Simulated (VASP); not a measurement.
```yaml
crystal:
  lattice:
    - [1.80540, -3.12704, 0.00000]
    - [1.80540, 3.12704, 0.00000]
    - [0.00000, 0.00000, 6.13020]
  atoms:
    - { symbol: Ti, position: [0.00000, 0.00000, 0.00000] }
    - { symbol: Se, position: [0.33333, 0.66667, 0.25500] }
    - { symbol: Se, position: [0.66667, 0.33333, 0.74500] }
```

The base run (VASP): PBE GGA, plane waves, VASP's PBE PAW potentials (set 64). Numerical set-up: 400 eV cut-off, 9×9×5 Γ-centred mesh, first-order Methfessel-Paxton smearing of 0.10 eV, potentials Ti_sv Se.

The base run took about 20 core-seconds. Times come from single runs on busy shared machines, so they are rough: good to a factor of about 2.

Pressures at a finite cut-off, here 400 eV, hold a Pulay part, which wasn't tested here.

| setting | cost over the base run | electronic steps | pressure (GPa) |
|---|---|---|---|
| IVDW = 12 | within a factor of 2 | 15 | -6.12 |
| GGA = RP | within a factor of 2 | 16 | -1.04 |
| base run | reference | 15 | -3.30 |
| GGA = PS | within a factor of 2 | 15 | -6.62 |
| GGA = 91 | within a factor of 2 | 15 | -3.30 |
| AGGAC = 0.0, GGA = BO, LUSE_VDW = .TRUE., PARAM1 = 0.1833333333, PARAM2 = 0.22 | about 2 times | 15 | -3.52 |
| GGA removed, LMIXTAU = .TRUE., METAGGA = SCAN | (withheld) | (withheld) | (withheld) |

### Question
Fill in the missing entries.

### Answer

- GGA removed, LMIXTAU = .TRUE., METAGGA = SCAN, cost over the base run: about 4 times
- GGA removed, LMIXTAU = .TRUE., METAGGA = SCAN, electronic steps: 19
- GGA removed, LMIXTAU = .TRUE., METAGGA = SCAN, pressure (GPa): -4.40

Left out are runs that failed, have no time on record or changed the cell.

The compound is TiSe2 in the 1T layered structure. The cell was not relaxed at this level: it is held stretched beyond the measured one, both in the plane and along c, which favours negative pressures.
